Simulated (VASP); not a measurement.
Crystal: KRuO2.

```xyz
8
Lattice="3.1954 0.0000 0.0000 -1.5977 2.7673 0.0000 0.0000 0.0000 13.1093" Properties=species:S:1:pos:R:3 pbc="T T T"
K     0.0000    1.8449    9.8320
K     1.5977    0.9224    3.2773
Ru    0.0000    0.0000    0.0000
Ru    0.0000    0.0000    6.5546
O     1.5977    0.9224   12.0343
O     0.0000    1.8449    1.0750
O     0.0000    1.8449    5.4797
O     1.5977    0.9224    7.6296
```

The cell was built by a generator and needn't be a form met in nature.

| Quantity | Value |
| --- | --- |
| Program | VASP 6.6.1 |
| Task | relaxation of cell and atoms |
| Functional | PBE |
| Potentials or basis | VASP PAW PBE potentials, release 64 (K_sv, Ru_pv, O) |
| Cutoff | 520 eV |
| k mesh | 5 × 5 × 1 |
| Occupations | gaussian, width 0.15 eV |
| Spin | no spin polarisation |

At the start: pressure -7.9 GPa; volume 14.49 Å³/atom.

**Question.** Where does the relaxation end?

**Answer.** Over 11 steps the energy falls by 116.4 meV/atom and the volume is 13.12 Å³/atom (-9.5 %); space group P6_3/mmc (No. 194, to 0.05 Å).

The path:
| step | energy change (eV) | largest force (eV/Å) | pressure (GPa) | volume (Å³) |
| --- | --- | --- | --- | --- |
| 1 | 0.0000 | 0.1369 | -7.93 | 115.92 |
| 2 | -0.6180 | 0.3132 | 3.92 | 104.15 |
| 3 | -0.6262 | 0.3684 | 5.57 | 103.00 |
| 4 | -0.9122 | 0.2365 | 1.00 | 103.16 |
| 5 | -0.9141 | 0.2155 | 1.41 | 103.17 |
| 6 | -0.9141 | 0.2068 | 1.28 | 103.17 |
| 7 | -0.9269 | 0.1580 | -0.27 | 104.70 |
| 8 | -0.9274 | 0.1554 | -0.49 | 104.96 |
| 9 | -0.9271 | 0.1385 | -0.85 | 105.47 |
| 10 | -0.9275 | 0.1507 | -0.74 | 105.13 |
| 11 | -0.9310 | 0.0271 | 0.17 | 104.93 |

Final structure:
```yaml
crystal:
  lattice:
    - [3.25602, 0.00000, 0.00000]
    - [-1.62801, 2.81980, 0.00000]
    - [0.00000, 0.00000, 11.42821]
  atoms:
    - { symbol: K, position: [0.33333, 0.66667, 0.75000] }
    - { symbol: K, position: [0.66667, 0.33333, 0.25000] }
    - { symbol: Ru, position: [0.00000, 0.00000, 0.00000] }
    - { symbol: Ru, position: [0.00000, 0.00000, 0.50000] }
    - { symbol: O, position: [0.66667, 0.33333, 0.91981] }
    - { symbol: O, position: [0.33333, 0.66667, 0.08019] }
    - { symbol: O, position: [0.33333, 0.66667, 0.41981] }
    - { symbol: O, position: [0.66667, 0.33333, 0.58019] }
```

Caveat: the k mesh is coarse (spacing up to 0.48 Å⁻¹), so the values aren't converged; the relaxation stopped at a loose force limit of 0.08 eV/Å, so its end isn't a converged minimum.

The PBE cell relaxation behind this (8 atoms in its input) took 98 s of wall time on one MPI rank of Intel Xeon Platinum 8488C (Sapphire Rapids). Command: `mpirun -np 1 vasp_std > vasp.out`. The host was shared with other jobs.
